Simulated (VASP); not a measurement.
A convergence study with VASP on LiH (rock salt): one setting is varied, all else stays as given below, so the limit is that of these other settings.

```
LiH
1.0
    0.00000     2.04000     2.04000
    2.04000     0.00000     2.04000
    2.04000     2.04000     0.00000
Li H
1 1
Direct
  0.00000   0.00000   0.00000
  0.50000   0.50000   0.50000
```

Computed with PBE GGA, VASP's PBE PAW potentials (set 64) (plane waves; VASP). The tightest run used: 700 eV cut-off, 22×22×22 Γ-centred mesh, Gaussian smearing of 0.010 eV, potentials Li_sv H.

Problem. The settings run are 4×4×4 mesh; 6×6×6 mesh; 8×8×8 mesh; 10×10×10 mesh; 12×12×12 mesh; 14×14×14 mesh; 16×16×16 mesh; 18×18×18 mesh; 20×20×20 mesh; 22×22×22 mesh. From which on does the highest Γ mode (without LO–TO splitting, so the transverse optical one) stay within 1 cm⁻¹ of the tightest run?

Solution. From 8×8×8 mesh on: it is off by 0.4 there and by no more than 1 in any finer run, while 6×6×6 mesh is off by 3.3.
```tsv
setting	mean ε∞	highest Γ mode (cm⁻¹)	irreducible k-points	difference judged (cm⁻¹)
4×4×4 mesh	5.54	493.9	8	37.4
6×6×6 mesh	4.54	528.0	16	3.3
8×8×8 mesh	4.36	530.8	29	0.4
10×10×10 mesh	4.32	531.2	47	0.1
12×12×12 mesh	4.31	531.2	72	0.0
14×14×14 mesh	4.30	531.3	104	0.0
16×16×16 mesh	4.30	531.3	145	0.0
18×18×18 mesh	4.30	531.3	195	0.0
20×20×20 mesh	4.30	531.3	256	0.0
22×22×22 mesh	4.30	531.3	328	0.0
```

Left out are rungs that failed or repeat a setting and relaxations that didn't move; long series are thinned to 24 rows.

The compound is LiH in the rock salt structure. The cell was not relaxed at this level.
